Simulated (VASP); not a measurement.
# Vacuum and the quasiparticle gap of a sheet of Te2Pt, part 2 of 5

Wanted: the quasiparticle gap of a sheet of Te2Pt, and how far the repeats disturb it.

VASP 6.6.1, plane waves and PAW; the level of theory is named at each step.

So far. Step 2 (Relaxation): At PBE, with these data sets, the largest force is down to 0.0077 eV/Å. The lattice constant was typed and isn't relaxed: the sheet is stretched, by 2.1 N/m.

**3. Ground state**

This step: PBE; plane waves and PAW (Pt_GW, Te_GW) (VASP 6.6.1).

The orbitals come from a self-consistent PBE run with a tight EDIFF and a narrow smearing. KPOINTS_OPT adds the bands along a path, which shows whether the mesh holds the band edges.

Contents of INCAR:

```
SYSTEM = Te2Pt
PREC = Accurate
ENCUT = 300
EDIFF = 1E-08
NELM = 100
ISMEAR = 0
SIGMA = 0.01
LREAL = .FALSE.
ALGO = Normal
GGA = PE
NBANDS = 17
LASPH = .TRUE.
LORBIT = 11
LWAVE = .TRUE.
LCHARG = .FALSE.
KPAR = 8
```

Contents of POSCAR:

```
Te2Pt
1.0
    4.1385417200      0.0000000000      0.0000000000
   -2.0692708600      3.5840822641      0.0000000000
    0.0000000000      0.0000000000     11.0000000000
Pt Te
1 2
Direct
    0.0000000000      0.0000000000      0.5000000000
    0.3333333333      0.6666666667      0.6206480074
    0.6666666667      0.3333333333      0.3793519926
```

Contents of KPOINTS:

```
Automatic mesh
0
Gamma
9 9 1
0 0 0
```

Contents of KPOINTS_OPT:

```
Line mode
12
Line-mode
Reciprocal
  0.00000000   0.00000000   0.00000000 GAMMA
  0.50000000   0.00000000   0.00000000 M

  0.50000000   0.00000000   0.00000000 M
  0.33333333   0.33333333   0.00000000 K

  0.33333333   0.33333333   0.00000000 K
  0.00000000   0.00000000   0.00000000 GAMMA

  0.00000000   0.00000000   0.00000000 GAMMA
  0.00000000   0.00000000   0.50000000 A

  0.00000000   0.00000000   0.50000000 A
  0.50000000   0.00000000   0.50000000 L

  0.50000000   0.00000000   0.50000000 L
  0.33333333   0.33333333   0.50000000 H

  0.33333333   0.33333333   0.50000000 H
  0.00000000   0.00000000   0.50000000 A

  0.50000000   0.00000000   0.50000000 L
  0.50000000   0.00000000   0.00000000 M

  0.33333333   0.33333333   0.00000000 K
  0.33333333   0.33333333   0.50000000 H
```

The projector-augmented-wave data sets are Pt_GW and Te_GW (PBE family, release 64).

Run with:

```console
$ mpirun -np 8 vasp_std
```

Output:

```text
[banner, memory and clock lines left out]
running    8 mpi-ranks, on    1 nodes
 distrk:  each k-point on    1 cores,    8 groups
 distr:  one band on    1 cores,    1 groups

 POSCAR found type information on POSCAR PtTe
 POSCAR found :  2 types and       3 ions
 [... a notice as in an earlier step ...]

 LDA part: xc-table for (Slater+PW92), standard interpolation
 POSCAR, INCAR and KPOINTS ok, starting setup
 FFT: planning ... GRIDC
 FFT: planning ... GRID_SOFT
 FFT: planning ... GRID
 WAVECAR not read
 entering main loop
       N       E                     dE             d eps       ncg     rms          rms(c)
DAV:   1     0.102588758322E+03    0.10259E+03   -0.62773E+03   614   0.733E+02
DAV:   2    -0.489209807255E+01   -0.10748E+03   -0.10390E+03   680   0.185E+02
DAV:   3    -0.136246213541E+02   -0.87325E+01   -0.86252E+01   616   0.540E+01
DAV:   4    -0.139510198673E+02   -0.32640E+00   -0.32589E+00   680   0.119E+01
DAV:   5    -0.139607108961E+02   -0.96910E-02   -0.96864E-02   624   0.213E+00    0.768E+00
DAV:   6    -0.136143888201E+02    0.34632E+00   -0.29377E+00   584   0.176E+01    0.470E+00
DAV:   7    -0.134809798999E+02    0.13341E+00   -0.59064E-01   616   0.878E+00    0.218E+00
DAV:   8    -0.134610572317E+02    0.19923E-01   -0.74070E-02   648   0.198E+00    0.512E-01
DAV:   9    -0.134581942999E+02    0.28629E-02   -0.11301E-02   624   0.116E+00    0.253E-01
DAV:  10    -0.134584825293E+02   -0.28823E-03   -0.21609E-03   528   0.346E-01    0.589E-02
DAV:  11    -0.134584748124E+02    0.77169E-05   -0.43266E-04   696   0.181E-01    0.259E-02
DAV:  12    -0.134584343730E+02    0.40439E-04   -0.24137E-04   472   0.112E-01    0.123E-02
DAV:  13    -0.134584312498E+02    0.31232E-05   -0.26209E-05   520   0.392E-02    0.809E-03
DAV:  14    -0.134584396223E+02   -0.83725E-05   -0.16744E-05   464   0.250E-02    0.402E-03
DAV:  15    -0.134584399292E+02   -0.30689E-06   -0.20848E-06   664   0.102E-02    0.130E-03
DAV:  16    -0.134584402486E+02   -0.31937E-06   -0.60394E-07   488   0.560E-03    0.101E-03
DAV:  17    -0.134584403615E+02   -0.11292E-06   -0.95161E-08   592   0.220E-03    0.276E-04
DAV:  18    -0.134584403578E+02    0.37487E-08   -0.98326E-09   352   0.764E-04
   1 F= -.13458440E+02 E0= -.13458440E+02  d E =-.166530E-29
 Start KPOINTS_OPT (optional k-point list driver)
k-point batch [1-12\108]
       N       E                     dE             ncg
DAV:   1     0.519891911616E+03   -0.20471E+04      617
DAV:   2    -0.809207693634E+03   -0.13291E+04      680
DAV:   3    -0.912373414485E+03   -0.10317E+03      624
DAV:   4    -0.915673061961E+03   -0.32996E+01      600
DAV:   5    -0.915862192011E+03   -0.18913E+00      696
DAV:   6    -0.915871278593E+03   -0.90866E-02      704
DAV:   7    -0.915871424588E+03   -0.14599E-03      688
DAV:   8    -0.915871432763E+03   -0.81759E-05      680
DAV:   9    -0.915871433108E+03   -0.34483E-06      680
DAV:  10    -0.915871433133E+03   -0.24533E-07      544
DAV:  11    -0.915871433137E+03   -0.39859E-08      496
[...]
k-point batch [97-108\108]
       N       E                     dE             ncg
DAV:   1     0.360294592382E+03   -0.61593E+04      612
DAV:   2    -0.889057232968E+03   -0.12494E+04      687
DAV:   3    -0.984095643273E+03   -0.95038E+02      536
DAV:   4    -0.988772354053E+03   -0.46767E+01      688
DAV:   5    -0.988918302017E+03   -0.14595E+00      624
DAV:   6    -0.988934331664E+03   -0.16030E-01      774
DAV:   7    -0.988934444450E+03   -0.11279E-03      632
DAV:   8    -0.988934452177E+03   -0.77271E-05      728
DAV:   9    -0.988934452329E+03   -0.15229E-06      632
DAV:  10    -0.988934452348E+03   -0.18539E-07      560
DAV:  11    -0.988934452348E+03   -0.80138E-09      528
 writing wavefunctions
```

Elapsed: 13 s, on 8 MPI ranks of AMD EPYC 9R45, shared host; peak memory 1.6 GiB; 97 s of CPU time.

From OUTCAR (step 3):

```text
The static configuration has the point symmetry D_3d.

 Found     12 irreducible k-points:

   k-points           NKPTS =     12   k-points in BZ     NKDIM =     12   number of bands    NBANDS=     17

   dimension x,y,z NGX =    24 NGY =   24 NGZ =   64
   dimension x,y,z NGXF=    48 NGYF=   48 NGZF=  128

   ENCUT  =  300.0 eV  22.05 Ry    4.70 a.u.   5.84  5.84 15.53*2*pi/ulx,y,z

   NELECT =      22.0000    total number of electrons

 E-fermi :   1.0580

 k-point     1 :       0.0000    0.0000    0.0000
  band No.  band energies     occupation
    ...
      7      -2.1496      2.00000
      8      -0.6862      2.00000
      9       0.5192      2.00000
     10       0.8077      2.00000
     11       0.8077      2.00000
     12       3.1212      0.00000
     13       3.1212      0.00000
     14       4.4721      0.00000
     15       5.1013      0.00000
     16       6.1292      0.00000
    ...

 k-point     2 :       0.1111    0.0000    0.0000
  band No.  band energies     occupation
    ...
      7      -2.2106      2.00000
      8      -0.9817      2.00000
      9       0.4627      2.00000
     10       0.6779      2.00000
     11       0.7307      2.00000
     12       2.4239      0.00000
     13       2.9885      0.00000
     14       4.8398      0.00000
     15       5.5760      0.00000
     16       6.0005      0.00000
    ...

  Total       -2.1160492     -2.1160492      0.0268784     -0.0000000      0.0000000     -0.0000000
  in kB      -20.7786988    -20.7786988      0.2639339     -0.0000000      0.0000000     -0.0000000
  external PRESSURE =     -13.7644879 kB  Pullay stress =       0.0000000 kB

  energy-cutoff  :      300.00
  volume of cell :      163.16
      direct lattice vectors                 reciprocal lattice vectors
     4.138541720  0.000000000  0.000000000     0.241631006  0.139505726  0.000000000
    -2.069270860  3.584082264  0.000000000     0.000000000  0.279011453  0.000000000
     0.000000000  0.000000000 11.000000000     0.000000000  0.000000000  0.090909091

 POSITION                                       TOTAL-FORCE (eV/Angst)
 -----------------------------------------------------------------------------------
      0.00000      0.00000      5.50000         0.000000      0.000000      0.000000
     -0.00000      2.38939      6.82713         0.000000     -0.000000      0.019830
      2.06927      1.19469      4.17287        -0.000000      0.000000     -0.019830
 -----------------------------------------------------------------------------------
    total drift:                                0.000000      0.000000     -0.000000

  FREE ENERGIE OF THE ION-ELECTRON SYSTEM (eV)
  ---------------------------------------------------
  free  energy   TOTEN  =       -13.4584403578 eV

  energy  without entropy=      -13.4584403578  energy(sigma->0) =      -13.45844036

 total charge
# of ion       s       p       d       f       tot
--------------------------------------------------
    1        0.637   0.597   7.941   0.032   9.205
    2        1.615   2.403   0.098   0.000   4.115
    3        1.615   2.403   0.098   0.000   4.115
--------------------------------------------------
tot          3.866   5.403   8.136   0.032  17.436

[... 2 parts as in an earlier step ...]

[... 7 further parts left out ...]
```

Numbers from this step:

```
free energy (TOTEN)               : -13.46 eV
Fermi energy                      : 1.058 eV
least gap on mesh and path        : 0.6652 eV
least direct gap on mesh and path : 0.7355 eV
```

The highest empty bands on the path are converged less tightly, to about 0.1 eV. Electronic bands along the path, in eV, zero at the valence-band top; v1 is the highest filled band, c1 the lowest empty one:

| point | v4 | v3 | v2 | v1 | c1 | c2 | c3 | c4 |
| --- | --- | --- | --- | --- | --- | --- | --- | --- |
| Γ | -1.69 | -0.48 | -0.19 | -0.19 | 2.12 | 2.12 | 3.47 | 4.10 |
| 0.45 of the way | -2.53 | -1.13 | -0.80 | -0.08 | 0.67 | 1.88 | 3.91 | 4.51 |
| M | -2.84 | -2.40 | -2.25 | -1.37 | 1.55 | 2.02 | 3.13 | 5.05 |
| 0.45 of the way | -2.85 | -2.70 | -1.64 | -1.39 | 1.36 | 1.49 | 3.77 | 6.10 |
| K | -2.93 | -2.17 | -1.65 | -1.65 | 1.13 | 1.13 | 4.50 | 6.78 |
| 0.45 of the way | -2.81 | -1.55 | -1.51 | -0.27 | 1.04 | 1.28 | 4.39 | 5.12 |
| Γ | -1.69 | -0.48 | -0.19 | -0.19 | 2.12 | 2.12 | 3.47 | 4.10 |
| 0.45 of the way | -1.68 | -0.49 | -0.19 | -0.19 | 2.12 | 2.12 | 3.58 | 4.09 |
| A | -1.68 | -0.50 | -0.19 | -0.19 | 2.12 | 2.12 | 3.84 | 3.99 |
| 0.45 of the way | -2.53 | -1.13 | -0.80 | -0.09 | 0.67 | 1.88 | 3.92 | 4.55 |
| L | -2.84 | -2.40 | -2.25 | -1.37 | 1.55 | 2.02 | 3.13 | 5.05 |
| 0.55 of the way | -2.87 | -2.60 | -1.59 | -1.42 | 1.22 | 1.45 | 3.99 | 6.02 |
| H | -2.93 | -2.17 | -1.65 | -1.65 | 1.14 | 1.14 | 4.52 | 6.49 |
| 0.45 of the way | -2.81 | -1.55 | -1.51 | -0.27 | 1.05 | 1.26 | 4.41 | 4.82 |
| A | -1.68 | -0.50 | -0.19 | -0.19 | 2.12 | 2.12 | 3.84 | 3.99 |
| jump to L | -2.84 | -2.40 | -2.25 | -1.37 | 1.55 | 2.02 | 3.13 | 5.05 |
| 0.45 of the way | -2.84 | -2.40 | -2.25 | -1.37 | 1.55 | 2.02 | 3.13 | 5.05 |
| M | -2.84 | -2.40 | -2.25 | -1.37 | 1.55 | 2.02 | 3.13 | 5.05 |
| jump to K | -2.93 | -2.17 | -1.65 | -1.65 | 1.13 | 1.13 | 4.50 | 6.78 |
| 0.45 of the way | -2.93 | -2.17 | -1.65 | -1.65 | 1.14 | 1.14 | 4.51 | 6.62 |
| H | -2.93 | -2.17 | -1.65 | -1.65 | 1.14 | 1.14 | 4.52 | 6.49 |

The cell has a gap of 0.665 eV on mesh and path; the in-plane stress times the cell height is -2.3 N/m (compression positive), so the typed lattice constant isn't this level's equilibrium. Spin-orbit coupling is left out, which can shift or reorder these edges.

**4. Empty bands, box 11 Å**

ALGO = Exact makes the empty bands from the converged ground state in one step. LOPTICS writes the k-derivatives of the orbitals (WAVEDER), which give the long-wavelength limit of the screening.

Contents of INCAR:

```
SYSTEM = Te2Pt
PREC = Accurate
ENCUT = 300
ISMEAR = 0
SIGMA = 0.01
LREAL = .FALSE.
GGA = PE
NBANDS = 320
LASPH = .TRUE.
ALGO = Exact
NELM = 1
LWAVE = .TRUE.
LCHARG = .FALSE.
LOPTICS = .TRUE.
NEDOS = 1000
CSHIFT = 0.1
```

POSCAR is that of step 3.

KPOINTS is that of step 3.

Run with:

```console
$ mpirun -np 8 vasp_std
```

Output:

```text
[banner, memory and clock lines left out]
running    8 mpi-ranks, on    1 nodes
 distrk:  each k-point on    8 cores,    1 groups
 distr:  one band on    1 cores,    8 groups

 POSCAR found type information on POSCAR PtTe
 POSCAR found :  2 types and       3 ions
 [... a notice as in an earlier step ...]

 LDA part: xc-table for (Slater+PW92), standard interpolation
 found WAVECAR, reading the header
  number of bands has changed, file:    17 present:   320
  trying to continue reading WAVECAR, but it might fail
 POSCAR, INCAR and KPOINTS ok, starting setup
 FFT: planning ... GRIDC
 FFT: planning ... GRID_SOFT
 FFT: planning ... GRID
 reading WAVECAR
 random initialization beyond band           17
 the WAVECAR file was read successfully
 initial charge from wavefunction
 entering main loop
       N       E                     dE             d eps       ncg     rms          rms(c)
DIA:   1    -0.134584403733E+02   -0.13458E+02    0.00000E+00     0   0.000E+00
   1 F= -.13458440E+02 E0= -.13458440E+02  d E =-.716634E-18
 writing wavefunctions
 optical routines
 imaginary and real dielectric function
 recalculating local potential from charge density
 direction            1
 direction            2
 direction            3
```

It took 19 s on 8 MPI ranks; peak memory 2.2 GiB; 2.5 min of CPU time.

Parts of OUTCAR (step 4):

```text
The static configuration has the point symmetry D_3d.

 Found     12 irreducible k-points:

   k-points           NKPTS =     12   k-points in BZ     NKDIM =     12   number of bands    NBANDS=    320

   NELECT =      22.0000    total number of electrons

 E-fermi :   1.0383

 k-point     1 :       0.0000    0.0000    0.0000
  band No.  band energies     occupation
    ...
      7      -2.1494      2.00000
      8      -0.6861      2.00000
      9       0.5192      2.00000
     10       0.8077      2.00000
     11       0.8077      2.00000
     12       3.1213      0.00000
     13       3.1213      0.00000
     14       4.4721      0.00000
     15       5.1013      0.00000
     16       6.1292      0.00000
    ...

 k-point     2 :       0.1111    0.0000    0.0000
  band No.  band energies     occupation
    ...
      7      -2.2104      2.00000
      8      -0.9816      2.00000
      9       0.4627      2.00000
     10       0.6779      2.00000
     11       0.7307      2.00000
     12       2.4240      0.00000
     13       2.9885      0.00000
     14       4.8398      0.00000
     15       5.5760      0.00000
     16       6.0006      0.00000
    ...

  Total       -2.1183158     -2.1183158      0.0237111     -0.0000000      0.0000000      0.0000000
  in kB      -20.8009557    -20.8009557      0.2328327     -0.0000000      0.0000000      0.0000000
  external PRESSURE =     -13.7896929 kB  Pullay stress =       0.0000000 kB

 POSITION                                       TOTAL-FORCE (eV/Angst)
 -----------------------------------------------------------------------------------
      0.00000      0.00000      5.50000        -0.000000      0.000000      0.000000
     -0.00000      2.38939      6.82713         0.000000      0.000000      0.019818
      2.06927      1.19469      4.17287        -0.000000     -0.000000     -0.019818
 -----------------------------------------------------------------------------------
    total drift:                                0.000000      0.000000     -0.000000

  FREE ENERGIE OF THE ION-ELECTRON SYSTEM (eV)
  ---------------------------------------------------
  free  energy   TOTEN  =       -13.4584403733 eV

  energy  without entropy=      -13.4584403733  energy(sigma->0) =      -13.45844037

 plasma frequency squared (from intraband transitions) (eV^2)
  --------------------------------------------------------------------------------------
       0.000       0.000       0.000
       0.000       0.000      -0.000
       0.000      -0.000       0.000

[... 7 parts as in an earlier step ...]

[... 5 further parts left out ...]
```

The gap is read on the k-mesh alone, so it is an upper bound where the band edges lie off the mesh.

Numbers from this step:

```
gap on the k-mesh              : 0.6889 eV
least direct gap on the k-mesh : 0.7356 eV
```

WAVECAR now holds 320 bands for 22 electrons.

[end of part 2 of 5]

[Lines on the potential files, build, host, timing and source positions are cut from VASP's logs without a mark.]

[Logs are printed without paths, hosts, clocks, repeated set-up lines and the standing remarks that a program may print on its own settings, such as how far it seeks lower states.]

[Hosts, paths, dates, database ids (printed as entryN), source tags and the programs' standing remarks are cut or masked in the printed files.]

[Pressures printed for these runs are not shown converged in the cutoff: they can be off by several GPa and have the wrong sign.]

[In band tables of VASP the shares of atoms and orbitals are scaled to a sum of 1 inside the atoms' spheres.]
